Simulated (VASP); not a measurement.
# VASP 6.6.1 run: MgS

INCAR

```
SIGMA = 0.02
PREC = Accurate
GGA = PE
NBANDS = 3
ISMEAR = -1
NELM = 51
ENCUT = 520
NSW = 0
ISIF = 2
EDIFF = 1E-7
LWAVE = .FALSE.
LASPH = .TRUE.
LCHARG = .FALSE.
LREAL = .FALSE.
IBRION = -1
```

KPOINTS

```
KPOINTS created by Atomic Simulation Environment
0
Gamma
8 8 8
0 0 0
```

POSCAR

```
Mg S
 1.0000000000000000
     0.0000000000000000    2.8450312253000001    2.8450312253000001
     2.8450312253000001    0.0000000000000000    2.8450312253000001
     2.8450312253000001    2.8450312253000001    0.0000000000000000
 Mg  S
   1   1
Cartesian
  0.0000000000000000  0.0000000000000000  0.0000000000000000
  1.4225156126500000  1.4225156126500000  1.4225156126500000
```

The recommended PBE PAW datasets give the neutral cell 8 valence electrons.

Command

```
mpirun -np 1 vasp_std
```

**Question.** Predict the outcome of this run.

**Answer.** VASP stopped before the first electronic step.

Standard output (part)

```
POSCAR found type information on POSCAR MgS
 POSCAR found :  2 types and       2 ions
 LDA part: xc-table for (Slater+PW92), standard interpolation
|     EEEEEEE  RRRRRR   RRRRRR   OOOOOOO  RRRRRR      ###     ###     ###     |
|     E        R     R  R     R  O     O  R     R     ###     ###     ###     |
|     E        R     R  R     R  O     O  R     R     ###     ###     ###     |
|     EEEEE    RRRRRR   RRRRRR   O     O  RRRRRR       #       #       #      |
|     E        R    R   R    R   O     O  R    R      ###     ###     ###     |
|     EEEEEEE  R     R  R     R  OOOOOOO  R     R     ###     ###     ###     |
|     The number of bands is not sufficient to hold all electrons. I am       |
|     sorry, but this calculation does not make sense. If you want to         |
|     calculate only selected states, you need to set either EFERMI or        |
|     EREF. EREF specifies around which energy states are supposed to be      |
|     calculated.                                                             |
|     I found NBANDS = 3, NELECT = 8.                                         |
|       ---->  I REFUSE TO CONTINUE WITH THIS SICK JOB ... BYE!!! <----       |
```

The fault: too few bands.

The VASP run behind this (2 atoms in its input) lasted 1 s of wall time on one MPI rank of Intel Xeon Platinum 8488C. The host was shared with other jobs, which can slow a run.
